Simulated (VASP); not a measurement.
VASP runs on BaS (rock salt) share one base input (PBE GGA, plane waves, VASP's PBE PAW potentials (set 64)) and change the settings named in each case.

**POSCAR**
```
BaS
1
    0.0000000000     3.1950000000     3.1950000000
    3.1950000000     0.0000000000     3.1950000000
    3.1950000000     3.1950000000     0.0000000000
Ba S
1 1
Direct
  0.0000000000   0.0000000000   0.0000000000
  0.5000000000   0.5000000000   0.5000000000
```

**KPOINTS**
```
Automatic mesh
0
Gamma
7 7 7
0 0 0
```

**INCAR**
```
! general
SYSTEM  = BaS
PREC    = Accurate
ENCUT   = 400
LREAL   = .FALSE.
LASPH   = .TRUE.

! electronic loop
EDIFF   = 1E-6
NELM    = 100
ALGO    = Normal
LMAXMIX = 4

! smearing
ISMEAR  = 0
SIGMA   = 0.05

! functional
GGA     = PE

! ions
ISIF    = 2

! output
LWAVE   = .FALSE.
LCHARG  = .FALSE.
```

POTCAR, in this order: Ba_sv S (PBE.64 set). Program: vasp_std.

| change | electronic steps |
|---|---|
| base run | 13 |
| ALGO = Fast | 17 |
| ALGO = VeryFast | 22 |
| ALGO = All | 17 |
| ALGO = Damped | 26 |
| ALGO = Conjugate | 17 |

The compound is BaS in the rock salt structure. The cell was not relaxed at this level.
